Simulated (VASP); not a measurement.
Here is the system:

```yaml
crystal:
  lattice:
    - [4.50060, 0.00000, 0.00000]
    - [0.00000, 4.50060, 0.00000]
    - [0.00000, 0.00000, 4.50060]
  atoms:
    - { symbol: Cs, position: [0.00000, 0.00000, 0.00000] }
    - { symbol: Ca, position: [0.50000, 0.50000, 0.50000] }
    - { symbol: F, position: [0.00000, 0.50000, 0.50000] }
    - { symbol: F, position: [0.50000, 0.00000, 0.50000] }
    - { symbol: F, position: [0.50000, 0.50000, 0.00000] }
```

Computed with PBEsol GGA, VASP's PBE PAW potentials (set 64) (plane waves; VASP). Numerical set-up: 520 eV cut-off, 6×6×6 Γ-centred mesh, Gaussian smearing of 0.010 eV, potentials Cs_sv Ca_sv F.

### Question
Give the direction-averaged independent-particle dielectric function (no local fields, no excitons; a broadening of 0.1 eV leaves a tail below the gap, and fine structure carries the noise of the k-mesh).

### Answer

```tsv
ħω (eV)	ε₁	ε₂
0.00	2.51	0.00
0.60	2.52	0.00
1.30	2.53	0.00
1.90	2.55	0.00
2.60	2.59	0.01
3.20	2.63	0.01
3.90	2.69	0.01
4.50	2.77	0.01
5.20	2.88	0.02
5.80	3.02	0.03
6.50	3.27	0.05
7.10	3.58	0.18
7.80	4.11	0.50
8.40	4.60	0.79
9.10	4.92	4.28
9.70	2.14	3.43
10.40	1.53	2.07
11.00	2.39	1.59
11.70	2.63	2.63
12.30	2.17	2.53
13.00	2.53	3.51
13.60	0.20	4.34
14.30	0.01	1.26
15.00	1.48	2.05
```
ε₂ peaks at 9.2 eV (height 4.7), 13.6 eV (height 4.3); ε₁(0) averages 2.51, so the electronic refractive index below the gap tends to √2.51 = 1.59.

The structure comes from a computed database's CsCaF3 entry (Pm-3m); how it stands against other phases isn't given here. It was relaxed first.
